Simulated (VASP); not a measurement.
All values below come from TPSS meta-GGA, VASP's PBE PAW potentials (set 64) (plane waves; VASP).

The input files of a VASP run:

File KPOINTS:
```
K-points
0
gamma
  4 4 6
```

POSCAR:
```
ZnF2
1
    4.7138815176     0.0000000000     0.0000000000
    0.0000000000     4.7138815176     0.0000000000
    0.0000000000     0.0000000000     3.1398455168
Zn F
2 4
Direct
  1.0000000000   1.0000000000   0.0000000000
  0.5000000000   0.5000000000   0.5000000000
  0.3031691143   0.3031691143   0.0000000000
  0.8031691143   0.1968308857   0.5000000000
  0.1968308857   0.8031691143   0.5000000000
  0.6968308857   0.6968308857   1.0000000000
```

### INCAR
```
! general
SYSTEM  = ZnF2
PREC    = Accurate
ENCUT   = 520
LREAL   = .FALSE.
LASPH   = .TRUE.

! electronic loop
EDIFF   = 1E-6
NELM    = 100
ALGO    = Normal
LMAXMIX = 4
LMIXTAU = .TRUE.

! smearing
ISMEAR  = 0
SIGMA   = 0.05

! functional
METAGGA = TPSS

! ions
IBRION  = 2
NSW     = 60
ISIF    = 3
EDIFFG  = -0.02

! output
LWAVE   = .FALSE.
LCHARG  = .FALSE.
```

POTCAR, in this order: Zn F (PBE.64 set). Program: vasp_std.

The resulting files:

**OSZICAR**
```
       N       E                     dE             d eps       ncg     rms          rms(c)
DAV:   1     0.600459452231E+03    0.60046E+03   -0.28230E+04  1488   0.235E+03
DAV:   2     0.273650241242E+02   -0.57309E+03   -0.55051E+03  1659   0.557E+02
DAV:   3    -0.452331728190E+02   -0.72598E+02   -0.72028E+02  1761   0.219E+02
DAV:   4    -0.469398805014E+02   -0.17067E+01   -0.17051E+01  1635   0.359E+01
DAV:   5    -0.469579261923E+02   -0.18046E-01   -0.18043E-01  1754   0.348E+00    0.136E+01
DAV:   6    -0.492535870359E+02   -0.22957E+01   -0.94734E+01  1488   0.117E+02    0.100E+01
DAV:   7    -0.498510348872E+02   -0.59745E+00   -0.35278E+00  2124   0.291E+01    0.663E+00
DAV:   8    -0.500758376486E+02   -0.22480E+00   -0.51248E+00  1878   0.197E+01    0.389E+00
DAV:   9    -0.492865874613E+02    0.78925E+00   -0.97738E-01  2138   0.124E+01    0.184E+00
DAV:  10    -0.498186613003E+02   -0.53207E+00   -0.64919E-01  1488   0.802E+00    0.403E-01
DAV:  11    -0.499086100017E+02   -0.89949E-01   -0.14696E-01  1622   0.450E+00    0.587E-01
DAV:  12    -0.499253177466E+02   -0.16708E-01   -0.14986E-02  1756   0.117E+00    0.206E-01
DAV:  13    -0.499195298896E+02    0.57879E-02   -0.12237E-02  1572   0.894E-01    0.159E-01
DAV:  14    -0.499282844394E+02   -0.87545E-02   -0.34908E-03  1650   0.738E-01    0.174E-01
DAV:  15    -0.499279412500E+02    0.34319E-03   -0.15196E-03  2093   0.465E-01    0.560E-02
DAV:  16    -0.499284423873E+02   -0.50114E-03   -0.28387E-04  1642   0.142E-01    0.164E-02
DAV:  17    -0.499286436972E+02   -0.20131E-03   -0.57464E-05  1600   0.766E-02    0.560E-03
DAV:  18    -0.499286744158E+02   -0.30719E-04   -0.86621E-06  1584   0.487E-02    0.196E-03
DAV:  19    -0.499286751699E+02   -0.75409E-06   -0.71775E-07  1101   0.155E-02
   1 F= -.49928675E+02 E0= -.49928675E+02  d E =-.499287E+02
       N       E                     dE             d eps       ncg     rms          rms(c)
DAV:   1    -0.502932349058E+02   -0.36456E+00   -0.66858E+00  1840   0.367E+01    0.471E+00
DAV:   2    -0.499487286795E+02    0.34451E+00   -0.12145E+00  1751   0.117E+01    0.140E+00
DAV:   3    -0.499426794056E+02    0.60493E-02   -0.47348E-02  1557   0.661E+00    0.748E-01
DAV:   4    -0.499218004011E+02    0.20879E-01   -0.12465E-02  2248   0.330E+00    0.195E-01
DAV:   5    -0.499202476059E+02    0.15528E-02   -0.26445E-02  1904   0.248E+00    0.146E-01
DAV:   6    -0.499372383338E+02   -0.16991E-01   -0.43803E-03  1928   0.973E-01    0.170E-02
DAV:   7    -0.499367557712E+02    0.48256E-03   -0.24835E-04  1719   0.161E-01    0.354E-02
DAV:   8    -0.499374066612E+02   -0.65089E-03   -0.42738E-04  2092   0.313E-01    0.934E-03
DAV:   9    -0.499374160968E+02   -0.94356E-05   -0.36844E-05  1670   0.689E-02    0.542E-03
DAV:  10    -0.499374176484E+02   -0.15516E-05   -0.30467E-07   989   0.672E-03    0.601E-03
DAV:  11    -0.499374247255E+02   -0.70771E-05   -0.33172E-06  1446   0.170E-02    0.328E-03
DAV:  12    -0.499374250524E+02   -0.32695E-06   -0.83073E-07   989   0.227E-02
   2 F= -.49937425E+02 E0= -.49937425E+02  d E =-.874988E-02
       N       E                     dE             d eps       ncg     rms          rms(c)
DAV:   1    -0.499650750811E+02   -0.27650E-01   -0.48506E-01  1856   0.978E+00    0.128E+00
DAV:   2    -0.499392471195E+02    0.25828E-01   -0.92636E-02  1723   0.322E+00    0.374E-01
DAV:   3    -0.499390270668E+02    0.22005E-03   -0.35179E-03  1565   0.177E+00    0.197E-01
DAV:   4    -0.499375469543E+02    0.14801E-02   -0.95605E-04  2242   0.878E-01    0.509E-02
DAV:   5    -0.499376420822E+02   -0.95128E-04   -0.19291E-03  1896   0.683E-01    0.396E-02
DAV:   6    -0.499387306520E+02   -0.10886E-02   -0.36729E-04  1974   0.275E-01    0.448E-03
DAV:   7    -0.499386961142E+02    0.34538E-04   -0.26685E-05  1698   0.460E-02    0.100E-02
DAV:   8    -0.499387394048E+02   -0.43291E-04   -0.28185E-05  2128   0.836E-02    0.193E-03
DAV:   9    -0.499387410701E+02   -0.16653E-05   -0.22508E-06   978   0.224E-02    0.107E-03
DAV:  10    -0.499387410995E+02   -0.29399E-07   -0.39613E-07   765   0.623E-03
   3 F= -.49938741E+02 E0= -.49938741E+02  d E =-.100659E-01
       N       E                     dE             d eps       ncg     rms          rms(c)
DAV:   1    -0.499388451257E+02   -0.10406E-03   -0.18602E-03  1848   0.605E-01    0.803E-02
DAV:   2    -0.499387481619E+02    0.96964E-04   -0.37019E-04  1776   0.204E-01    0.232E-02
DAV:   3    -0.499387452093E+02    0.29526E-05   -0.13537E-05  1557   0.108E-01    0.125E-02
DAV:   4    -0.499387331645E+02    0.12045E-04   -0.23061E-06  1106   0.596E-02    0.354E-03
DAV:   5    -0.499387305684E+02    0.25961E-05   -0.97288E-06  1568   0.539E-02    0.297E-03
DAV:   6    -0.499387375216E+02   -0.69533E-05   -0.16497E-06   891   0.217E-02    0.502E-04
DAV:   7    -0.499387376052E+02   -0.83546E-07   -0.60817E-07   744   0.146E-02
   4 F= -.49938738E+02 E0= -.49938738E+02  d E =-.100624E-01
       N       E                     dE             d eps       ncg     rms          rms(c)
DAV:   1    -0.499383879760E+02    0.34955E-03   -0.14080E-01  1488   0.293E+00    0.129E-01
DAV:   2    -0.499390587614E+02   -0.67079E-03   -0.75220E-03  1628   0.688E-01    0.680E-02
DAV:   3    -0.499390956751E+02   -0.36914E-04   -0.90031E-05  2084   0.122E-01    0.384E-02
DAV:   4    -0.499389997174E+02    0.95958E-04   -0.40541E-05  2204   0.128E-01    0.363E-03
DAV:   5    -0.499390493951E+02   -0.49678E-04   -0.53981E-05  1488   0.798E-02    0.478E-03
DAV:   6    -0.499390760487E+02   -0.26654E-04   -0.25400E-06  1212   0.146E-02    0.330E-03
DAV:   7    -0.499390777058E+02   -0.16571E-05   -0.48516E-07   800   0.119E-02    0.136E-03
DAV:   8    -0.499390806044E+02   -0.28986E-05   -0.43936E-07   744   0.159E-02    0.124E-03
DAV:   9    -0.499390823670E+02   -0.17625E-05   -0.17721E-06   744   0.147E-02    0.102E-03
DAV:  10    -0.499390823994E+02   -0.32421E-07   -0.26878E-07   744   0.614E-03
   5 F= -.49939082E+02 E0= -.49939082E+02  d E =-.344794E-03
       N       E                     dE             d eps       ncg     rms          rms(c)
DAV:   1    -0.499379115565E+02    0.11708E-02   -0.27944E-01  1488   0.413E+00    0.181E-01
DAV:   2    -0.499392385917E+02   -0.13270E-02   -0.14890E-02  1628   0.966E-01    0.958E-02
DAV:   3    -0.499393111323E+02   -0.72541E-04   -0.17960E-04  2092   0.173E-01    0.538E-02
DAV:   4    -0.499391236484E+02    0.18748E-03   -0.79980E-05  2219   0.178E-01    0.535E-03
DAV:   5    -0.499392262902E+02   -0.10264E-03   -0.10551E-04  1488   0.110E-01    0.667E-03
DAV:   6    -0.499392781343E+02   -0.51844E-04   -0.51481E-06  1544   0.208E-02    0.450E-03
DAV:   7    -0.499392783507E+02   -0.21645E-06   -0.62545E-07  1031   0.134E-02
   6 F= -.49939278E+02 E0= -.49939278E+02  d E =-.540746E-03
```

File OUTCAR:
```
------------------------ aborting loop because EDIFF is reached ----------------------------------------
  FORCE on cell =-STRESS in cart. coord.  units (eV):
  Direction    XX          YY          ZZ          XY          YZ          ZX
  --------------------------------------------------------------------------------------
  Total        0.0001355      0.0001355      0.0063401      0.0000000      0.0000000      0.0000000
  in kB        0.0030498      0.0030498      0.1427194      0.0000000      0.0000000      0.0000000
  external PRESSURE =       0.0496063 kB  Pullay stress =       0.0000000 kB
  volume of cell :       71.17
      direct lattice vectors                 reciprocal lattice vectors
     4.747379711 -0.000000000  0.000000000     0.210642515  0.000000000  0.000000000
    -0.000000000  4.747379711  0.000000000     0.000000000  0.210642515  0.000000000
     0.000000000  0.000000000  3.158022294     0.000000000  0.000000000  0.316653876
 POSITION                                       TOTAL-FORCE (eV/Angst)
 -----------------------------------------------------------------------------------
      4.74738      4.74738      0.00000         0.000000      0.000000      0.000000
      2.37369      2.37369      1.57901         0.000000      0.000000      0.000000
      1.44334      1.44334      0.00000        -0.001076     -0.001076     -0.000000
      3.81702      0.93035      1.57901        -0.001076      0.001076      0.000000
      0.93035      3.81702      1.57901         0.001076     -0.001076      0.000000
      3.30404      3.30404      3.15802         0.001076      0.001076      0.000000
 -----------------------------------------------------------------------------------
    total drift:                                0.000000      0.000000      0.000000
  FREE ENERGIE OF THE ION-ELECTRON SYSTEM (eV)
  ---------------------------------------------------
  free  energy   TOTEN  =       -49.9392783507 eV

  energy  without entropy=      -49.9392783507  energy(sigma->0) =      -49.93927835

 reached required accuracy - stopping structural energy minimisation
```
(Selected blocks of OUTCAR.)

File CONTCAR:
```
ZnF2
   1.00000000000000
     4.7473797106045490   -0.0000000000000000    0.0000000000000000
    -0.0000000000000000    4.7473797106045490    0.0000000000000000
     0.0000000000000000    0.0000000000000000    3.1580222939403213
  Zn              F
     2     4
Direct
     1.0000000000000000    1.0000000000000000    0.0000000000000000
     0.5000000000000000    0.5000000000000000    0.5000000000000000
     0.3040277438602368    0.3040277438602368    0.0000000000000000
     0.8040277438602368    0.1959722561397631    0.5000000000000000
     0.1959722561397631    0.8040277438602368    0.5000000000000000
     0.6959722561397632    0.6959722561397632    1.0000000000000000
```

File OUTCAR:
```
 val. band max:       -1.6073765946   @ k =   0.0000   0.0000   0.0000

 cond. band min:       2.1389552831   @ k =   0.0000   0.0000   0.0000


 Fermi energy:        -1.3665865091

 k-point     1 :       0.0000    0.0000    0.0000
  band No.  band energies     occupation
      1     -23.8077      2.00000
      2     -23.0991      2.00000
      3     -23.0991      2.00000
      4     -23.0747      2.00000
      5      -7.5916      2.00000
      6      -6.7855      2.00000
      7      -6.0507      2.00000
      8      -6.0507      2.00000
      9      -5.9154      2.00000
     10      -4.7778      2.00000
     11      -4.7778      2.00000
     12      -4.6593      2.00000
     13      -4.6350      2.00000
     14      -4.5711      2.00000
     15      -4.5234      2.00000
     16      -4.5234      2.00000
     17      -4.4600      2.00000
     18      -4.0936      2.00000
     19      -3.5172      2.00000
     20      -3.1640      2.00000
     21      -2.9997      2.00000
     22      -2.9997      2.00000
     23      -2.6590      2.00000
     24      -1.8959      2.00000
     25      -1.8959      2.00000
     26      -1.6074      2.00000
     27       2.1390      0.00000
     28       7.9332      0.00000
     29       8.3807      0.00000
     30       8.3807      0.00000
     31      12.3434      0.00000

 k-point     2 :       0.2500    0.0000    0.0000
  band No.  band energies     occupation
      1     -23.7217      2.00000
      2     -23.2577      2.00000
      3     -23.0806      2.00000
      4     -23.0276      2.00000
      5      -7.3107      2.00000
      6      -6.6947      2.00000
      7      -6.0382      2.00000
      8      -6.0310      2.00000
      9      -5.7562      2.00000
     10      -5.3278      2.00000
     11      -5.3236      2.00000
     12      -4.8661      2.00000
     13      -4.7412      2.00000
     14      -4.6576      2.00000
     15      -4.3488      2.00000
     16      -4.2706      2.00000
     17      -4.1487      2.00000
...
```

Energy and stress use the plane-wave basis of the starting cell.

The compound is ZnF2 in the rutile structure. This run relaxes it. Symmetry was kept, so distortions that lower it aren't found. The start is the result of an earlier pass.
